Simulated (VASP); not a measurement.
Consider BSe.

The cell holds 4 atoms: 2 B and 2 Se. Cell: a = 3.151 Å, b = 3.151 Å, c = 11.000 Å, α = 90.0°, β = 90.0°, γ = 120.0°. Vacuum lies along c.

```xyz
4
Lattice="3.1507 0.0000 0.0000 -1.5753 2.7286 0.0000 0.0000 0.0000 11.0000" Properties=species:S:1:pos:R:3
B     0.0000    1.8190    6.3545
B     0.0000    1.8190    4.6455
Se    1.5753    0.9095    7.3195
Se    1.5753    0.9095    3.6805
```

Computed with VASP 6.6.1: PBE; plane waves and PAW (B_GW, Se_GW). Run with PAW datasets (B_GW, Se_GW), PAW release PBE 64, 9×9×1 k-mesh, ENCUT 340 eV, ISMEAR 0, SIGMA 0.01 eV.

The highest empty bands on the path are converged less tightly, to about 0.1 eV.

Question: Predict the electronic bands.

The 18 valence electrons fill 9 bands exactly, which allows a gap. The path shows an indirect gap of 2.16 eV (valence top at Γ, conduction bottom at K). The least direct gap is 3.55 eV.

Electronic bands along the path, in eV, zero at the valence-band top; v1 is the highest filled band, c1 the lowest empty one:

| point | v4 | v3 | v2 | v1 | c1 | c2 | c3 | c4 |
| --- | --- | --- | --- | --- | --- | --- | --- | --- |
| Γ | -0.89 | -0.79 | 0.00 | 0.00 | 3.86 | 3.86 | 4.38 | 4.66 |
| 0.45 of the way | -3.17 | -2.21 | -1.28 | -0.90 | 2.65 | 4.17 | 5.14 | 5.19 |
| M | -3.31 | -2.78 | -2.38 | -1.95 | 2.61 | 3.01 | 4.25 | 4.94 |
| 0.45 of the way | -4.15 | -3.97 | -2.80 | -1.77 | 3.20 | 4.18 | 4.61 | 5.96 |
| K | -5.66 | -3.46 | -3.33 | -1.55 | 2.16 | 5.32 | 5.52 | 6.68 |
| 0.45 of the way | -4.04 | -3.04 | -2.69 | -1.24 | 3.64 | 4.42 | 5.47 | 6.32 |
| Γ | -0.89 | -0.79 | 0.00 | 0.00 | 3.86 | 3.86 | 4.38 | 4.66 |
| 0.45 of the way | -0.89 | -0.78 | 0.00 | 0.00 | 3.86 | 3.86 | 4.28 | 4.57 |
| A | -0.89 | -0.76 | 0.00 | 0.00 | 3.86 | 3.86 | 4.13 | 4.54 |
| 0.45 of the way | -3.18 | -2.21 | -1.28 | -0.89 | 2.69 | 4.14 | 5.19 | 5.24 |
| L | -3.31 | -2.78 | -2.38 | -1.96 | 2.61 | 3.00 | 4.28 | 4.91 |
| 0.45 of the way | -4.15 | -3.97 | -2.80 | -1.78 | 3.21 | 4.15 | 4.62 | 6.02 |
| H | -5.66 | -3.46 | -3.33 | -1.55 | 2.16 | 5.30 | 5.49 | 6.72 |
| 0.55 of the way | -3.29 | -3.00 | -2.29 | -0.96 | 3.57 | 4.56 | 5.18 | 5.91 |
| A | -0.89 | -0.76 | 0.00 | 0.00 | 3.86 | 3.86 | 4.13 | 4.54 |
| jump to L | -3.31 | -2.78 | -2.38 | -1.96 | 2.61 | 3.00 | 4.28 | 4.91 |
| 0.55 of the way | -3.31 | -2.78 | -2.38 | -1.95 | 2.61 | 3.01 | 4.26 | 4.93 |
| M | -3.31 | -2.78 | -2.38 | -1.95 | 2.61 | 3.01 | 4.25 | 4.94 |
| jump to K | -5.66 | -3.46 | -3.33 | -1.55 | 2.16 | 5.32 | 5.52 | 6.68 |
| 0.55 of the way | -5.66 | -3.46 | -3.33 | -1.55 | 2.16 | 5.31 | 5.50 | 6.70 |
| H | -5.66 | -3.46 | -3.33 | -1.55 | 2.16 | 5.30 | 5.49 | 6.72 |

Measured cost: 16 s on 8 MPI ranks of AMD EPYC 7R43 (Zen 3), shared host (VASP, SCF and bands, PBE, BSe, 4 atoms, k-mesh 9×9×1, cutoff 340 eV).

[Lines on the potential files, build, host, timing and source positions are cut from VASP's logs without a mark.]

[Logs are printed without paths, hosts, clocks, repeated set-up lines and the standing remarks that a program may print on its own settings, such as how far it seeks lower states.]

[Hosts, paths, dates, database ids (printed as entryN), source tags and the programs' standing remarks are cut or masked in the printed files.]

[Pressures printed for these runs are not shown converged in the cutoff: they can be off by several GPa and have the wrong sign.]

[In band tables of VASP the shares of atoms and orbitals are scaled to a sum of 1 inside the atoms' spheres.]
